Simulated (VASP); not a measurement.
# BeAu (Fm-3m) in VASP: further runs

The runs below take BeAu through single point, relaxation of cell and atoms, with PBE.

Everything below comes from runs of VASP 6.6.1. Logs are shortened: lines on timing, memory, paths and dates and some standing lists are left out, and cuts for length are marked.

## (1) The cell of the first run

It takes space group Fm-3m (No. 225, cubic). The conventional cell has a = 4.855 Å, b = 4.855 Å, c = 4.855 Å, α = 90.00°, β = 90.00°, γ = 90.00°. Within 3.2 Å of Be (site symmetry m-3m) lie 6 Au at 2.43 Å. Au (site symmetry m-3m) has 6 Be at 2.43 Å within 3.2 Å.

## (2) Single point, PBE

Contents of INCAR:

```
SYSTEM = BeAu
PREC = Accurate
ENCUT = 520
EDIFF = 1E-7
ISMEAR = 0
SIGMA = 0.1
LREAL = .False.
LASPH = .True.
NELM = 100
ALGO = Normal
ISIF = 2
LWAVE = .False.
LCHARG = .False.
GGA = PE
NBANDS = 14
```

Contents of KPOINTS:

```
regular mesh
0
Gamma
  20 20 20
  0 0 0
```

Contents of POSCAR:

```
BeAu
1.0
    0.0000000000      2.4275593950      2.4275593950
    2.4275593950      0.0000000000      2.4275593950
    2.4275593950      2.4275593950      0.0000000000
Be Au
1 1
Direct
    0.5000000000      0.5000000000      0.5000000000
    0.0000000000      0.0000000000      0.0000000000
```

Potentials or basis: VASP PAW PBE potentials, release 64 (Be, Au).

Started as:

```console
> cat potpaw_PBE.64/Be/POTCAR potpaw_PBE.64/Au/POTCAR > POTCAR
> mpirun -np 1 vasp_std > vasp.out
```

OUTCAR:

```text
SYSTEM = BeAu
   PREC = Accurate
   ENCUT = 520
   EDIFF = 1E-7
   ISMEAR = 0
   LREAL = .False.
   LASPH = .True.
   NELM = 100
   ISIF = 2
   GGA = PE

 ion  position               nearest neighbor table
   1  0.500  0.500  0.500-   2 2.43   2 2.43   2 2.43   2 2.43   2 2.43   2 2.43
   2  0.000  0.000  0.000-   1 2.43   1 2.43   1 2.43   1 2.43   1 2.43   1 2.43

  LATTYP: Found a face centered cubic cell.
 ALAT       =     4.8551187900

  Lattice vectors:

 A1 = (   0.0000000000,   2.4275593950,   2.4275593950)
 A2 = (   2.4275593950,   0.0000000000,   2.4275593950)
 A3 = (   2.4275593950,   2.4275593950,   0.0000000000)

Analysis of symmetry for initial positions (statically):
=====================================================================
 Subroutine PRICEL returns:
 Original cell was already a primitive cell.

 Routine SETGRP: Setting up the symmetry group for a
 face centered cubic supercell.

 Subroutine GETGRP returns: Found 48 space group operations
 (whereof 48 operations were pure point group operations)
 out of a pool of 48 trial point group operations.

The static configuration has the point symmetry O_h .

Analysis of symmetry for dynamics (positions and initial velocities):
=====================================================================
 Subroutine PRICEL returns:
 Original cell was already a primitive cell.

 Routine SETGRP: Setting up the symmetry group for a
 face centered cubic supercell.

 Subroutine GETGRP returns: Found 48 space group operations
 (whereof 48 operations were pure point group operations)
 out of a pool of 48 trial point group operations.

The dynamic configuration has the point symmetry O_h .

 Subroutine INISYM returns: Found 48 space group operations
 (whereof 48 operations are pure point group operations),
 and found     1 'primitive' translations

----------------------------------------------------------------------------------------

                                     Primitive cell

  volume of cell :      28.6114

  direct lattice vectors                    reciprocal lattice vectors
     0.000000000  2.427559395  2.427559395    -0.205968184  0.205968184  0.205968184
     2.427559395  0.000000000  2.427559395     0.205968184 -0.205968184  0.205968184
     2.427559395  2.427559395  0.000000000     0.205968184  0.205968184 -0.205968184

  length of vectors
     3.433087420  3.433087420  3.433087420     0.356747359  0.356747359  0.356747359

  position of ions in fractional coordinates (direct lattice)
     0.500000000  0.500000000  0.500000000
     0.000000000  0.000000000  0.000000000

  ion indices of the primitive-cell ions
   primitive index   ion index
                 1           1
                 2           2

[... 88 lines left out ...]
   IALGO  =     38    algorithm
   IMIX   =      4    mixing-type and parameters
     AMIX     =   0.40;   BMIX     =  1.00
     AMIX_MAG =   1.60;   BMIX_MAG =  1.00
  volume/ion in A,a.u.               =      14.31        96.54
  Fermi-wavevector in a.u.,A,eV,Ry     =   1.258566  2.378345 21.551479  1.583989
  Thomas-Fermi vector in A             =   2.392169
   LORBIT       =      0    0 simple, 1 ext, 2 COOP (PROOUT), +10 PAW based schemes
   GGA     = PE    functional components
   LHFCALC =     F    Hartree Fock is set to
   AEXX    =    0.0000 exact exchange contribution
   IVDW    =     0    specifies the selected vdW correction
   LEPSILON=     F    determine dielectric tensor
   LRPA    =     F    only Hartree local field effects (RPA)
 non-spin polarized calculation
 Gauss-broadening in eV      SIGMA  =   0.10
  energy-cutoff  :      520.00
  volume of cell :       28.61
 maximum number of plane-waves:       785
 NGX is ok and might be reduce to    28
   NGX = 13   NGY = 13   NGZ = 13

 number of electron      13.0000002 magnetization

 Free energy of the ion-electron system (eV)
  ---------------------------------------------------
  ext. energy  EPLUGINS =         0.00000000
  ---------------------------------------------------
  free energy    TOTEN  =        -6.79946494 eV

  energy without entropy =       -6.79682687  energy(sigma->0) =       -6.79814590

 E-fermi :   7.4942     XC(G=0): -11.3326

 val. band max:        7.4898039474   @ k =  -0.3000   0.1500   0.0500
 cond. band min:       7.5303722704   @ k =   0.5000   0.4500   0.0500
 fundamental gap:      0.0405683230
 Fermi energy:         7.4942032764

 k-point     1 :       0.0000    0.0000    0.0000
  band No.  band energies     occupation
      1      -2.2739      2.00000
      2       2.4334      2.00000
      3       2.4334      2.00000
      4       2.4334      2.00000
      5       2.7214      2.00000
      6       2.7214      2.00000
      7      12.3463      0.00000
      8      12.3463      0.00000
      9      12.3463      0.00000
     10      18.7773      0.00000
     11      22.2706      0.00000
     12      23.2609      0.00000
     13      23.2609      0.00000
     14      23.2609      0.00000
[... 377 lines left out ...]
      1      -0.1183      2.00000
      2       1.8508      2.00000
      3       1.8630      2.00000
      4       2.4582      2.00000
      5       3.2621      2.00000
      6       3.4397      2.00000
      7       7.2700      1.99848
      8      13.8586      0.00000
      9      15.2682      0.00000
     10      16.8147      0.00000
     11      17.5285      0.00000
     12      18.1927      0.00000
     13      21.8770      0.00000
     14      24.0135      0.00000

 [... further k-points ...]

------------------------ aborting loop because EDIFF is reached ----------------------------------------

  FORCE on cell =-STRESS in cart. coord.  units (eV):
  Direction    XX          YY          ZZ          XY          YZ          ZX
  --------------------------------------------------------------------------------------
  -------------------------------------------------------------------------------------
  Total       -0.0272969     -0.0272969     -0.0272969     -0.0000000     -0.0000000     -0.0000000
  in kB       -1.5285638     -1.5285638     -1.5285638     -0.0000000     -0.0000000     -0.0000000
  external PRESSURE =      -1.5285638 kB  Pullay stress =       0.0000000 kB

 VOLUME and BASIS-vectors are now :
 -----------------------------------------------------------------------------
  energy-cutoff  :      520.00
  volume of cell :       28.61
      direct lattice vectors                 reciprocal lattice vectors
     0.000000000  2.427559395  2.427559395    -0.205968184  0.205968184  0.205968184
     2.427559395  0.000000000  2.427559395     0.205968184 -0.205968184  0.205968184
     2.427559395  2.427559395  0.000000000     0.205968184  0.205968184 -0.205968184

 POSITION                                       TOTAL-FORCE (eV/Angst)
 -----------------------------------------------------------------------------------
      2.42756      2.42756      2.42756         0.000000      0.000000      0.000000
      0.00000      0.00000      0.00000        -0.000000      0.000000     -0.000000
 -----------------------------------------------------------------------------------
    total drift:                               -0.000000      0.000000      0.000000

  FREE ENERGIE OF THE ION-ELECTRON SYSTEM (eV)
  ---------------------------------------------------
  free  energy   TOTEN  =        -6.7994649358 eV

  energy  without entropy=       -6.7968268717  energy(sigma->0) =       -6.79814590
```

It took 54 s on 1 thread of AMD EPYC 9R45 (Zen 5), shared host; peak memory 0.21 GiB.

What came out:

```yaml
Free_energy: -6.7995 eV
Pressure: -0.2 GPa
```

Caveat: spin-orbit coupling is left out, which moves the levels of the heavy elements.

## (3) Relaxation of cell and atoms, PBE

This run uses another cell than the first one, of 14.37 Å³/atom, 1.004 times its volume.

Contents of INCAR:

```
  PREC = Accurate
  ENCUT = 600
  EDIFF = 1E-6
  ISMEAR = 0
  SIGMA = 0.1
  LREAL = F
  LASPH = T
  NELM = 100
  ALGO = Normal
  ISIF = 3
  LWAVE = F
  LCHARG = F
  GGA = PE
  IBRION = 2
  NSW = 100
  EDIFFG = -0.01
```

Contents of KPOINTS:

```
Automatic mesh
0
Gamma
  20 20 20
```

Contents of POSCAR:

```
BeAu
1.0
    0.0000000000      2.4310276602      2.4310276602
    2.4310276602      0.0000000000      2.4310276602
    2.4310276602      2.4310276602      0.0000000000
Be Au
1 1
Direct
    0.5000000000      0.5000000000      0.5000000000
    0.0000000000      0.0000000000      0.0000000000
```

Potentials or basis: VASP PAW PBE potentials, release 64 (Be, Au).

Started as:

```console
> cat potpaw_PBE.64/Be/POTCAR potpaw_PBE.64/Au/POTCAR > POTCAR
> mpirun -np 1 vasp_std > vasp.out
```

Run time: 74 s. Hardware: 1 thread of AMD EPYC 9R45 (Zen 5), shared host; peak memory 0.22 GiB.

The run converged. Its results:

- Free energy: -6.7994 eV
- Relaxed volume: 14.29 Å³/atom
- Relaxed cell: a = 3.432 Å, b = 3.432 Å, c = 3.432 Å, α = 60.00°, β = 60.00°, γ = 60.00°
- Space group after relaxing (to 0.05 Å): Fm-3m (No. 225)
- Energy gained by relaxing: 0.1 meV/atom
- Ionic steps: 3
- Pressure after relaxing: 0.0 GPa

Step by step:
```csv
step,energy change (eV),largest force (eV/Å),pressure (GPa),volume (Å³)
1,0.0000,0.0000,-0.57,28.73
2,-0.0002,0.0000,0.20,28.52
3,-0.0003,0.0000,0.03,28.59
```

Final structure:
```
Be Au
1.0
     0.00000    2.42684    2.42684
     2.42684    0.00000    2.42684
     2.42684    2.42684    0.00000
Be Au
1 1
Direct
  0.50000 0.50000 0.50000
  0.00000 0.00000 0.00000
```

Levels at points of the mesh, in eV from the Fermi level:
```csv
k point,band 2,band 3,band 4,band 5,band 6,band 7,band 8,band 9,band 10
"(0.00, 0.00, 0.00)",-5.07,-5.07,-5.07,-4.78,-4.78,4.85,4.85,4.85,11.28
"(0.50, 0.00, 0.00)",-5.77,-5.77,-3.99,-3.99,-3.96,-2.27,8.10,8.10,8.99
"(0.50, 0.50, 0.00)",-5.98,-4.27,-3.70,-3.70,-3.05,-0.55,1.44,1.44,7.49
```

Caveat: spin-orbit coupling is left out, which moves the levels of the heavy elements.

## (4) Single point, PBE

This run uses another cell than the first one, of 14.37 Å³/atom, 1.004 times its volume.

Contents of INCAR:

```
SYSTEM = BeAu
PREC = Accurate
ENCUT = 520
EDIFF = 1E-7
ISMEAR = 0
SIGMA = 0.1
LREAL = .FALSE.
LASPH = .TRUE.
NELM = 100
ALGO = Normal
ISIF = 2
LWAVE = .FALSE.
LCHARG = .TRUE.
GGA = PE
LELF = .TRUE.
LVHAR = .TRUE.
NBANDS = 14
```

Contents of KPOINTS:

```
regular mesh
0
G
  6 6 6
  0 0 0
```

POSCAR is that of step 3.

Potentials or basis: VASP PAW PBE potentials, release 64 (Be, Au).

Started as:

```console
> cat potpaw_PBE.64/Be/POTCAR potpaw_PBE.64/Au/POTCAR > POTCAR
> mpirun -np 1 vasp_std > vasp.out
```

OUTCAR:

```text
SYSTEM = BeAu
   PREC = Accurate
   ENCUT = 520
   EDIFF = 1E-7
   ISMEAR = 0
   LREAL = .FALSE.
   LASPH = .TRUE.
   NELM = 100
   ISIF = 2
   GGA = PE

 ion  position               nearest neighbor table
   1  0.500  0.500  0.500-   2 2.43   2 2.43   2 2.43   2 2.43   2 2.43   2 2.43
   2  0.000  0.000  0.000-   1 2.43   1 2.43   1 2.43   1 2.43   1 2.43   1 2.43

  LATTYP: Found a face centered cubic cell.
 ALAT       =     4.8620553204

  Lattice vectors:

 A1 = (   0.0000000000,   2.4310276602,   2.4310276602)
 A2 = (   2.4310276602,   0.0000000000,   2.4310276602)
[... 448 lines left out ...]

  FORCE on cell =-STRESS in cart. coord.  units (eV):
  Direction    XX          YY          ZZ          XY          YZ          ZX
  --------------------------------------------------------------------------------------
  -------------------------------------------------------------------------------------
  Total       -0.0579424     -0.0579424     -0.0579424      0.0000000     -0.0000000      0.0000000
  in kB       -3.2307771     -3.2307771     -3.2307771      0.0000000     -0.0000000      0.0000000
  external PRESSURE =      -3.2307771 kB  Pullay stress =       0.0000000 kB

 VOLUME and BASIS-vectors are now :
 -----------------------------------------------------------------------------
  energy-cutoff  :      520.00
  volume of cell :       28.73
      direct lattice vectors                 reciprocal lattice vectors
     0.000000000  2.431027660  2.431027660    -0.205674336  0.205674336  0.205674336
     2.431027660  0.000000000  2.431027660     0.205674336 -0.205674336  0.205674336
     2.431027660  2.431027660  0.000000000     0.205674336  0.205674336 -0.205674336

 POSITION                                       TOTAL-FORCE (eV/Angst)
 -----------------------------------------------------------------------------------
      2.43103      2.43103      2.43103         0.000000      0.000000      0.000000
      0.00000      0.00000      0.00000        -0.000000     -0.000000     -0.000000
 -----------------------------------------------------------------------------------
    total drift:                               -0.000000      0.000000      0.000000

  FREE ENERGIE OF THE ION-ELECTRON SYSTEM (eV)
  ---------------------------------------------------
  free  energy   TOTEN  =        -6.7825304718 eV

  energy  without entropy=       -6.7732119801  energy(sigma->0) =       -6.77787123
```

OSZICAR:

```text
N       E                     dE             d eps       ncg     rms          rms(c)
DAV:   1     0.511966808083E+02    0.51197E+02   -0.59330E+03   472   0.793E+02
DAV:   2    -0.683661905343E+01   -0.58033E+02   -0.53058E+02   550   0.177E+02
DAV:   3    -0.780261796688E+01   -0.96600E+00   -0.96122E+00   586   0.219E+01
DAV:   4    -0.780682798391E+01   -0.42100E-02   -0.42097E-02   532   0.175E+00
DAV:   5    -0.780688385065E+01   -0.55867E-04   -0.55867E-04   550   0.200E-01    0.750E+00
DAV:   6    -0.681546893167E+01    0.99141E+00   -0.42957E+00   514   0.161E+01    0.373E+00
DAV:   7    -0.679382672568E+01    0.21642E-01   -0.71653E-02   484   0.235E+00    0.195E+00
DAV:   8    -0.678276183224E+01    0.11065E-01   -0.24477E-03   520   0.396E-01    0.211E-01
DAV:   9    -0.678252390776E+01    0.23792E-03   -0.30244E-04   562   0.136E-01    0.271E-02
DAV:  10    -0.678253177781E+01   -0.78700E-05   -0.88545E-06   508   0.252E-02    0.151E-02
DAV:  11    -0.678253041796E+01    0.13599E-05   -0.47258E-07   556   0.501E-03    0.157E-03
DAV:  12    -0.678253047176E+01   -0.53803E-07   -0.14633E-08   254   0.114E-03
   1 F= -.67825305E+01 E0= -.67778712E+01  d E =-.931849E-02
```

stdout:

```text
POSCAR found type information on POSCAR BeAu
 POSCAR found :  2 types and       2 ions
 scaLAPACK will be used
 LDA part: xc-table for (Slater+PW92), standard interpolation
 POSCAR, INCAR and KPOINTS ok, starting setup
 FFT: planning ... GRIDC
 FFT: planning ... GRID_SOFT
 FFT: planning ... GRID
 WAVECAR not read
 entering main loop
```

It took 5.6 s on 1 thread of AMD EPYC 9R45 (Zen 5), shared host; peak memory 0.13 GiB.

What came out:

* Free energy: -6.7825 eV
* Pressure: -0.3 GPa

Caveat: the k points lie up to 0.37 Å⁻¹ apart; spin-orbit coupling is left out, which moves the levels of the heavy elements.

## (5) Relaxation of cell and atoms, PBE

This run uses another cell than the first one, of 15.08 Å³/atom, 1.054 times its volume.

Contents of INCAR:

```
SYSTEM = BeAu
PREC = Accurate
ENCUT = 600
EDIFF = 1E-6
ISMEAR = 0
SIGMA = 0.1
LREAL = .FALSE.
LASPH = .TRUE.
NELM = 100
ALGO = Normal
ISIF = 3
LWAVE = .FALSE.
LCHARG = .FALSE.
GGA = PE
IBRION = 2
NSW = 90
EDIFFG = -0.04
```

Contents of KPOINTS:

```
Automatic mesh
0
G
  6 6 6
  0 0 0
```

Contents of POSCAR:

```
BeAu
1.0
    0.0000000000      2.4704031600      2.4704031600
    2.4704031600      0.0000000000      2.4704031600
    2.4704031600      2.4704031600      0.0000000000
Be Au
1 1
Direct
    0.5000000000      0.5000000000      0.5000000000
    0.0000000000      0.0000000000      0.0000000000
```

Started as:

```console
> cat potpaw_PBE.64/Be/POTCAR potpaw_PBE.64/Au/POTCAR > POTCAR
> mpirun -np 1 vasp_std > vasp.out
```

Run time: 9.3 s. Hardware: 1 thread of AMD EPYC 9R45 (Zen 5), shared host; peak memory 0.14 GiB.

It converged, with:

* Free energy: -6.7826 eV
* Relaxed volume: 14.33 Å³/atom
* Relaxed cell: a = 3.435 Å, b = 3.435 Å, c = 3.435 Å, α = 60.00°, β = 60.00°, γ = 60.00°
* Space group after relaxing (to 0.05 Å): Fm-3m (No. 225)
* Energy gained by relaxing: 12.0 meV/atom
* Ionic steps: 3
* Pressure after relaxing: 0.0 GPa

The path:
```tsv
step	energy change (eV)	largest force (eV/Å)	pressure (GPa)	volume (Å³)
1	0.0000	0.0000	-4.95	30.15
2	-0.0209	0.0000	1.99	28.16
3	-0.0240	0.0000	0.02	28.66
```

Final structure:
```
Be Au
1.0
     0.00000    2.42907    2.42907
     2.42907    0.00000    2.42907
     2.42907    2.42907    0.00000
Be Au
1 1
Direct
  0.50000 0.50000 0.50000
  0.00000 0.00000 0.00000
```

Levels at points of the mesh, in eV from the Fermi level:
| k point | band 3 | band 4 | band 5 | band 6 | band 7 | band 8 | band 9 | band 10 |
| --- | --- | --- | --- | --- | --- | --- | --- | --- |
| (0.00, 0.00, 0.00) | -4.89 | -4.89 | -4.60 | -4.60 | 5.02 | 5.02 | 5.02 | 11.45 |
| (0.50, 0.00, 0.00) | -5.59 | -3.83 | -3.83 | -3.79 | -2.11 | 8.25 | 8.25 | 9.15 |
| (0.50, 0.50, 0.00) | -4.10 | -3.54 | -3.54 | -2.87 | -0.39 | 1.61 | 1.61 | 7.63 |

Caveat: the k points lie up to 0.37 Å⁻¹ apart in the final cell; spin-orbit coupling is left out, which moves the levels of the heavy elements.

## (6) The runs side by side

| task | cell | k mesh | cutoff (eV) | gap on the mesh (eV) | pressure (GPa) | relaxed volume (Å³/atom) |
| --- | --- | --- | --- | --- | --- | --- |
| single point | a = 3.433 Å, angles 60.0°, 2 atoms | 20 × 20 × 20 | 520 | none | -0.2 | - |
| relaxation of cell and atoms | relaxed from a = 3.438 Å, angles 60.0°, 2 atoms | 20 × 20 × 20 | 600 | none | 0.0 | 14.29 |
| single point | a = 3.438 Å, angles 60.0°, 2 atoms | 6 × 6 × 6 | 520 | none | -0.3 | - |
| relaxation of cell and atoms | relaxed from a = 3.494 Å, angles 60.0°, 2 atoms | 6 × 6 × 6 | 600 | none | 0.0 | 14.33 |

Alike in all rows: level PBE; potentials or basis VASP PAW PBE potentials, release 64 (Be, Au); no spin polarisation; smearing gaussian 0.1 eV.

Caveats: some runs use coarse meshes; spin-orbit coupling is left out, which moves the levels of the heavy elements.

Total energies depend on the potentials used, so only differences within one code and one set of settings carry meaning.
